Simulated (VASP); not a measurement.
Calculation: vdW-DF2, VASP's PBE PAW potentials (set 64) (plane waves; VASP).

The input files of a VASP run:

File KPOINTS:
```
Automatic mesh
0
Gamma
7 7 7
0 0 0
```

### INCAR
```
! general
SYSTEM   = PbSe
PREC     = Accurate
ENCUT    = 520
LREAL    = .FALSE.
LASPH    = .TRUE.

! electronic loop
EDIFF    = 1E-6
NELM     = 100
ALGO     = Normal
LMAXMIX  = 4

! smearing
ISMEAR   = 0
SIGMA    = 0.05

! functional
GGA      = ML
LUSE_VDW = .TRUE.
AGGAC    = 0.0
ZAB_VDW  = -1.8867

! ions
IBRION   = 2
NSW      = 60
ISIF     = 3
EDIFFG   = -0.01

! output
LWAVE    = .FALSE.
LCHARG   = .FALSE.
```

### POSCAR
```
PbSe
1
    0.0000000000     3.2033818511     3.2033818511
    3.2033818511     0.0000000000     3.2033818511
    3.2033818511     3.2033818511    -0.0000000000
Pb Se
1 1
Direct
  0.0000000000   0.0000000000   0.0000000000
  0.5000000000   0.5000000000   0.5000000000
```

POTCAR, in this order: Pb_d Se (PBE.64 set). Program: vasp_std.

The run wrote:

OUTCAR:
```
 ion  position               nearest neighbor table
   1  0.000  0.000  0.000-   2 3.20   2 3.20   2 3.20   2 3.20   2 3.20   2 3.20
   2  0.500  0.500  0.500-   1 3.20   1 3.20   1 3.20   1 3.20   1 3.20   1 3.20
  LATTYP: Found a face centered cubic cell.
 ALAT       =     6.4067637022
 Subroutine PRICEL returns:
 Original cell was already a primitive cell.
 Subroutine GETGRP returns: Found 48 space group operations
The static configuration has the point symmetry O_h .
The dynamic configuration has the point symmetry O_h .
 Subroutine INISYM returns: Found 48 space group operations
 Subroutine IBZKPT returns following result:
 Found     20 irreducible k-points:

 Following reciprocal coordinates:
            Coordinates               Weight
  0.000000  0.000000  0.000000      1.000000
  0.142857  0.000000  0.000000      8.000000
  0.285714  0.000000  0.000000      8.000000
  0.428571  0.000000  0.000000      8.000000
  0.142857  0.142857  0.000000      6.000000
  0.285714  0.142857  0.000000     24.000000
  0.428571  0.142857  0.000000     24.000000
 -0.428571  0.142857  0.000000     24.000000
 -0.285714  0.142857  0.000000     24.000000
 -0.142857  0.142857  0.000000     12.000000
  0.285714  0.285714  0.000000      6.000000
  0.428571  0.285714  0.000000     24.000000
 -0.428571  0.285714  0.000000     24.000000
 -0.285714  0.285714  0.000000     12.000000
  0.428571  0.428571  0.000000      6.000000
 -0.428571  0.428571  0.000000     12.000000
  0.428571  0.285714  0.142857     24.000000
 -0.428571  0.285714  0.142857     48.000000
 -0.428571  0.428571  0.142857     24.000000
 -0.285714  0.428571  0.142857     24.000000
   k-points           NKPTS =     20   k-points in BZ     NKDIM =     20   number of bands    NBANDS=     14
   number of dos      NEDOS =    301   number of ions     NIONS =      2
   total plane-waves  NPLWV =  46656
   dimension x,y,z NGX =    36 NGY =   36 NGZ =   36
   dimension x,y,z NGXF=    72 NGYF=   72 NGZF=   72
   ions per type =               1   1
   PREC   = accura    normal or accurate (medium, high low for compatibility)
   ISTART =      0    job   : 0-new  1-cont  2-samecut
   ICHARG =      2    charge: 1-file 2-atom 10-const
   ISPIN  =      1    spin polarized calculation?
   LNONCOLLINEAR =      F non collinear calculations
   LSORBIT =      F    spin-orbit coupling
   INIWAV =      1    electr: 0-lowe 1-rand  2-diag
   ENCUT  =  520.0 eV  38.22 Ry    6.18 a.u.   8.42  8.42  8.42*2*pi/ulx,y,z
   NELM   =    100;   NELMIN=  2; NELMDL= -5     # of ELM steps
   EDIFF  = 0.1E-05   stopping-criterion for ELM
   LREAL  =      F    real-space projection
   NLSPLINE    = F    spline interpolate recip. space projectors
   LMAXMIX     =    4 max onsite mixed and CHGCAR
   VOSKOWN=      0    Vosko Wilk Nusair interpolation
   EDIFFG = -.1E-01   stopping-criterion for IOM
   NSW    =     60    number of steps for IOM
   NBLOCK =      1;   KBLOCK =     60    inner block; outer block
   IBRION =      2    ionic relax: 0-MD 1-quasi-New 2-CG
   NFREE  =      1    steps in history (QN), initial steepest desc. (CG)
   ISIF   =      3    stress and relaxation
   ISYM   =      2    0-nonsym 1-usesym 2-fastsym
   TEIN   =    0.0    initial temperature
   TEBEG  =    0.0;   TEEND  =   0.0 temperature during run
   SMASS  =  -3.00    Nose mass-parameter (am)
   PSTRESS=    0.0 pullay stress
   NELECT =      20.0000    total number of electrons
   EFERMI =   0.00;   METHOD = LEGACY
   ISMEAR =     0;   SIGMA  =   0.05  broadening in eV -4-tet -1-fermi 0-gaus
   IALGO  =     38    algorithm
   LDIAG  =      T    sub-space diagonalisation (order eigenvalues)
   IMIX   =      4    mixing-type and parameters
     AMIX     =   0.40;   BMIX     =  1.00
     AMIX_MAG =   1.60;   BMIX_MAG =  1.00
...
```

**OSZICAR**
```
       N       E                     dE             d eps       ncg     rms          rms(c)
DAV:   1     0.165841707660E+03    0.16584E+03   -0.96585E+03   566   0.141E+03
DAV:   2     0.993141936000E+01   -0.15591E+03   -0.15247E+03   614   0.344E+02
DAV:   3    -0.324553306166E+01   -0.13177E+02   -0.13029E+02   698   0.105E+02
DAV:   4    -0.364906422524E+01   -0.40353E+00   -0.40303E+00   596   0.220E+01
DAV:   5    -0.366260156782E+01   -0.13537E-01   -0.13537E-01   748   0.420E+00    0.287E+00
DAV:   6    -0.307768229228E+01    0.58492E+00   -0.19109E+00   742   0.947E+00    0.108E+00
DAV:   7    -0.307983932288E+01   -0.21570E-02   -0.16167E-01   590   0.224E+00    0.722E-01
DAV:   8    -0.308224432718E+01   -0.24050E-02   -0.20010E-02   578   0.165E+00    0.215E-01
DAV:   9    -0.308129657985E+01    0.94775E-03   -0.38292E-03   772   0.535E-01    0.925E-02
DAV:  10    -0.308137971580E+01   -0.83136E-04   -0.39030E-04   560   0.185E-01    0.243E-02
DAV:  11    -0.308139052602E+01   -0.10810E-04   -0.27308E-05   608   0.635E-02    0.505E-03
DAV:  12    -0.308139148222E+01   -0.95619E-06   -0.22718E-06   598   0.198E-02
   1 F= -.30813915E+01 E0= -.30813915E+01  d E =-.308139E+01
```

**OUTCAR**
```
------------------------ aborting loop because EDIFF is reached ----------------------------------------
  FORCE on cell =-STRESS in cart. coord.  units (eV):
  Direction    XX          YY          ZZ          XY          YZ          ZX
  --------------------------------------------------------------------------------------
  Total        0.0111377      0.0111377      0.0111377      0.0000000      0.0000000      0.0000000
  in kB        0.2714263      0.2714263      0.2714263      0.0000000      0.0000000      0.0000000
  external PRESSURE =       0.2714263 kB  Pullay stress =       0.0000000 kB
  volume of cell :       65.74
      direct lattice vectors                 reciprocal lattice vectors
     0.000000000  3.203381851  3.203381851    -0.156085045  0.156085045  0.156085045
     3.203381851  0.000000000  3.203381851     0.156085045 -0.156085045  0.156085045
     3.203381851  3.203381851  0.000000000     0.156085045  0.156085045 -0.156085045
  FREE ENERGIE OF THE ION-ELECTRON SYSTEM (eV)
  ---------------------------------------------------
  free  energy   TOTEN  =        -3.0813914822 eV

  energy  without entropy=       -3.0813914822  energy(sigma->0) =       -3.08139148

 reached required accuracy - stopping structural energy minimisation
```
(Selected blocks of OUTCAR.)

File OUTCAR:
```
 val. band max:        3.3240204617   @ k =   0.4286   0.0000   0.0000

 cond. band min:       4.3315661146   @ k =   0.4286   0.0000   0.0000


 Fermi energy:         3.5587702856

 k-point     1 :       0.0000    0.0000    0.0000
  band No.  band energies     occupation
      1     -13.1289      2.00000
      2     -13.1289      2.00000
      3     -13.1289      2.00000
      4     -13.1284      2.00000
      5     -13.1284      2.00000
      6      -9.0712      2.00000
      7      -3.1538      2.00000
      8       2.2601      2.00000
      9       2.2601      2.00000
     10       2.2601      2.00000
     11       7.7466      0.00000
     12       7.7466      0.00000
     13       7.7466      0.00000
     14      10.5238      0.00000

 k-point     2 :       0.1429    0.0000    0.0000
  band No.  band energies     occupation
      1     -13.1308      2.00000
      2     -13.1308      2.00000
      3     -13.1283      2.00000
      4     -13.1253      2.00000
      5     -13.1253      2.00000
      6      -8.9566      2.00000
      7      -3.4416      2.00000
      8       2.3062      2.00000
      9       2.3062      2.00000
     10       2.4440      2.00000
     11       6.7629      0.00000
     12       7.1630      0.00000
     13       7.1630      0.00000
     14      10.3146      0.00000

 k-point     3 :       0.2857    0.0000    0.0000
  band No.  band energies     occupation
      1     -13.1359      2.00000
      2     -13.1359      2.00000
      3     -13.1270      2.00000
      4     -13.1174      2.00000
      5     -13.1174      2.00000
      6      -8.6626      2.00000
      7      -4.0831      2.00000
      8       2.4363      2.00000
      9       2.4363      2.00000
     10       2.8532      2.00000
     11       5.3545      0.00000
     12       6.1744      0.00000
     13       6.1744      0.00000
     14      10.6228      0.00000

 k-point     4 :       0.4286    0.0000    0.0000
  band No.  band energies     occupation
...
```

Unless said otherwise, spin-orbit coupling is left out, though it shifts the bands of the heavy elements here.

The compound is PbSe in the rock salt structure. It was relaxed first, which changed the volume by +15 %. The start is the result of an earlier pass.
